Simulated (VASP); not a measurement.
Energy against volume of NaCl (rock salt). Calculation: SCAN meta-GGA, VASP's PBE PAW potentials (set 64) (plane waves; VASP).

```json
[
 {"V (Å³/atom)": "20.298", "E (eV/atom)": "-8.13551"},
 {"V (Å³/atom)": "20.946", "E (eV/atom)": "-8.14092"},
 {"V (Å³/atom)": "21.594", "E (eV/atom)": "-8.14278"},
 {"V (Å³/atom)": "22.242", "E (eV/atom)": "-8.14071"},
 {"V (Å³/atom)": "22.889", "E (eV/atom)": "-8.13582"}
]
```

Fit a third-order Birch-Murnaghan equation of state.

```json
{
  "volume_per_atom": "21.57 Å³/atom",
  "bulk_modulus": "28.9 GPa",
  "lattice_constant_a": "5.567 Å"
}
```

The compound is NaCl in the rock salt structure. It was relaxed first.
